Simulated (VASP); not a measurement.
Given:

```
CELL_PARAMETERS angstrom
     11.56740     0.00000     0.00000
      0.00000    11.56740     0.00000
      0.00000     0.00000    11.56740
ATOMIC_POSITIONS crystal
  Ge 0.50000 0.00000 0.00000
  Ge 0.62500 0.12500 0.12500
  Ge 0.75000 0.25000 0.00000
  Ge 0.87500 0.37500 0.12500
  Ge 0.75000 0.00000 0.25000
  Ge 0.87500 0.12500 0.37500
  Ge 0.00000 0.00000 0.00000
  Ge 0.12500 0.12500 0.12500
  Ge 0.25000 0.25000 0.00000
  Ge 0.37500 0.37500 0.12500
  Ge 0.50000 0.50000 0.00000
  Ge 0.62500 0.62500 0.12500
  Ge 0.75000 0.75000 0.00000
  Ge 0.87500 0.87500 0.12500
  Ge 0.25000 0.00000 0.25000
  Ge 0.37500 0.12500 0.37500
  Ge 0.50000 0.25000 0.25000
  Ge 0.62074 0.37182 0.37628
  Ge 0.75000 0.50000 0.25000
  Ge 0.87500 0.62500 0.37500
  Ge 0.50000 0.00000 0.50000
  Ge 0.62500 0.12500 0.62500
  Ge 0.75000 0.25000 0.50000
  Ge 0.87500 0.37500 0.62500
  Ge 0.75000 0.00000 0.75000
  Ge 0.87500 0.12500 0.87500
  Ge 0.00000 0.50000 0.00000
  Ge 0.12500 0.62500 0.12500
  Ge 0.25000 0.75000 0.00000
  Ge 0.37500 0.87500 0.12500
  Ge 0.00000 0.25000 0.25000
  Ge 0.12500 0.37500 0.37500
  Ge 0.25000 0.50000 0.25000
  Ge 0.37089 0.62233 0.37290
  Ge 0.50000 0.75000 0.25000
  Ge 0.62500 0.87500 0.37500
  Ge 0.00000 0.00000 0.50000
  Ge 0.12500 0.12500 0.62500
  Ge 0.25000 0.25000 0.50000
  Ge 0.37813 0.37067 0.62168
  Ge 0.62752 0.62237 0.62449
  Ge 0.75000 0.75000 0.50000
  Ge 0.87500 0.87500 0.62500
  Ge 0.25000 0.00000 0.75000
  Ge 0.37500 0.12500 0.87500
  Ge 0.50000 0.25000 0.75000
  Ge 0.62500 0.37500 0.87500
  Ge 0.75000 0.50000 0.75000
  Ge 0.87500 0.62500 0.87500
  Ge 0.00000 0.75000 0.25000
  Ge 0.12500 0.87500 0.37500
  Ge 0.00000 0.50000 0.50000
  Ge 0.12500 0.62500 0.62500
  Ge 0.25000 0.75000 0.50000
  Ge 0.37500 0.87500 0.62500
  Ge 0.00000 0.25000 0.75000
  Ge 0.12500 0.37500 0.87500
  Ge 0.25000 0.50000 0.75000
  Ge 0.37500 0.62500 0.87500
  Ge 0.50000 0.75000 0.75000
  Ge 0.62500 0.87500 0.87500
  Ge 0.00000 0.75000 0.75000
  Ge 0.12500 0.87500 0.87500
  C  0.49815 0.50035 0.49659
```
Cell charge +1.

All values below come from PBE GGA, VASP's PBE PAW potentials (set 64) (plane waves; VASP 6.6.1). Settings: PREC = Normal, LREAL = Auto, ISYM = 0, NELECT = 255.0, EDIFF = 1E-5, 400 eV cut-off, 1×1×1 Γ-centred mesh, Gaussian smearing of 0.050 eV, potentials Ge C. Starting moments (MAGMOM): 64*0.0156. The cell's moment is fixed (NUPDOWN = 1).

At this cut-off the stress carries a Pulay error, which pulls relaxed volumes low. The cell is charged, with a uniform compensating background. The supercell is sampled at Γ alone, which is coarse: total energies, pressure and levels can be off, energies of defects by several tenths of an eV.

Question: The ions are relaxed. Predict the relaxed structure.

Answer: 
```
CELL_PARAMETERS angstrom
     11.56740     0.00000     0.00000
      0.00000    11.56740     0.00000
      0.00000     0.00000    11.56740
ATOMIC_POSITIONS crystal
  Ge 0.49995 0.99956 0.99966
  Ge 0.62364 0.12822 0.12835
  Ge 0.74967 0.25001 0.00061
  Ge 0.87141 0.37622 0.12845
  Ge 0.74959 0.00040 0.25020
  Ge 0.87129 0.12844 0.37629
  Ge 0.00003 0.99991 0.99994
  Ge 0.12498 0.12511 0.12507
  Ge 0.25017 0.24991 0.99895
  Ge 0.37444 0.37456 0.12569
  Ge 0.50003 0.49987 0.99995
  Ge 0.62525 0.62534 0.12609
  Ge 0.74984 0.74956 0.99934
  Ge 0.87485 0.87500 0.12513
  Ge 0.25001 0.99884 0.24991
  Ge 0.37444 0.12558 0.37450
  Ge 0.50039 0.25600 0.25606
  Ge 0.60598 0.39337 0.39341
  Ge 0.74345 0.49900 0.25638
  Ge 0.87398 0.62519 0.37463
  Ge 0.50002 0.99984 0.49993
  Ge 0.62544 0.12573 0.62546
  Ge 0.74336 0.25632 0.49922
  Ge 0.87405 0.37457 0.62531
  Ge 0.75004 0.99897 0.74981
  Ge 0.87493 0.12511 0.87500
  Ge 0.99985 0.49980 0.99966
  Ge 0.12826 0.62369 0.12821
  Ge 0.25020 0.74941 0.00025
  Ge 0.37610 0.87136 0.12824
  Ge 0.99911 0.24998 0.25013
  Ge 0.12564 0.37456 0.37465
  Ge 0.25610 0.50027 0.25604
  Ge 0.39323 0.60619 0.39342
  Ge 0.49912 0.74336 0.25631
  Ge 0.62514 0.87396 0.37470
  Ge 0.99991 0.99986 0.49994
  Ge 0.12846 0.12833 0.62375
  Ge 0.25631 0.25603 0.50031
  Ge 0.39364 0.39328 0.60610
  Ge 0.60631 0.60607 0.60606
  Ge 0.74365 0.74338 0.50046
  Ge 0.87162 0.87143 0.62376
  Ge 0.25034 0.00032 0.74957
  Ge 0.37626 0.12833 0.87143
  Ge 0.49954 0.25618 0.74350
  Ge 0.62528 0.37467 0.87422
  Ge 0.74359 0.50036 0.74345
  Ge 0.87140 0.62377 0.87149
  Ge 0.00057 0.74946 0.24996
  Ge 0.12812 0.87146 0.37624
  Ge 0.00002 0.49987 0.49996
  Ge 0.12601 0.62525 0.62543
  Ge 0.25632 0.74338 0.49917
  Ge 0.37468 0.87389 0.62529
  Ge 0.00070 0.24997 0.74954
  Ge 0.12844 0.37623 0.87137
  Ge 0.25666 0.49894 0.74322
  Ge 0.37476 0.62517 0.87381
  Ge 0.50081 0.74322 0.74323
  Ge 0.62378 0.87135 0.87148
  Ge 0.99945 0.74955 0.74978
  Ge 0.12505 0.87497 0.87492
  C  0.49979 0.49964 0.49956
```
Cell charge +1. The cell ends with 1.00 μB, on the first 30 sites 0.01 0.01 0.01 0.01 0.01 0.01 0.01 0.01 0.01 0.01 0.01 0.01 0.01 0.01 0.01 0.01 0.01 0.01 0.01 0.01 0.01 0.01 0.01 0.01 0.01 0.01 0.01 0.01 0.01 0.01 μB.

Question: How much energy does the relaxation gain?

Answer: The energy (σ→0) changes by -27.8 meV/atom, in 12 ionic steps.

```json
[
 {"step": "1", "E(σ→0) (eV)": "-283.4170", "max force (eV/Å)": "2.009", "pressure (GPa)": "0.38", "volume (Å³)": "1547.77"},
 {"step": "2", "E(σ→0) (eV)": "-284.0608", "max force (eV/Å)": "1.545", "pressure (GPa)": "0.23", "volume (Å³)": "1547.77"},
 {"step": "3", "E(σ→0) (eV)": "-284.6997", "max force (eV/Å)": "0.954", "pressure (GPa)": "0.14", "volume (Å³)": "1547.77"},
 {"step": "4", "E(σ→0) (eV)": "-285.0105", "max force (eV/Å)": "0.531", "pressure (GPa)": "0.05", "volume (Å³)": "1547.77"},
 {"step": "5", "E(σ→0) (eV)": "-285.0353", "max force (eV/Å)": "0.490", "pressure (GPa)": "0.04", "volume (Å³)": "1547.77"},
 {"step": "6", "E(σ→0) (eV)": "-285.1517", "max force (eV/Å)": "0.187", "pressure (GPa)": "-0.01", "volume (Å³)": "1547.77"},
 {"step": "7", "E(σ→0) (eV)": "-285.1631", "max force (eV/Å)": "0.165", "pressure (GPa)": "-0.01", "volume (Å³)": "1547.77"},
 {"step": "8", "E(σ→0) (eV)": "-285.1855", "max force (eV/Å)": "0.078", "pressure (GPa)": "-0.01", "volume (Å³)": "1547.77"},
 {"step": "9", "E(σ→0) (eV)": "-285.1873", "max force (eV/Å)": "0.066", "pressure (GPa)": "-0.01", "volume (Å³)": "1547.77"},
 {"step": "10", "E(σ→0) (eV)": "-285.1922", "max force (eV/Å)": "0.039", "pressure (GPa)": "-0.01", "volume (Å³)": "1547.77"},
 {"step": "11", "E(σ→0) (eV)": "-285.1929", "max force (eV/Å)": "0.065", "pressure (GPa)": "0.00", "volume (Å³)": "1547.77"},
 {"step": "12", "E(σ→0) (eV)": "-285.1942", "max force (eV/Å)": "0.015", "pressure (GPa)": "0.01", "volume (Å³)": "1547.77"}
]
```

The cell is a supercell with a defect, built from Ge (diamond): C_Ge, charge +1.
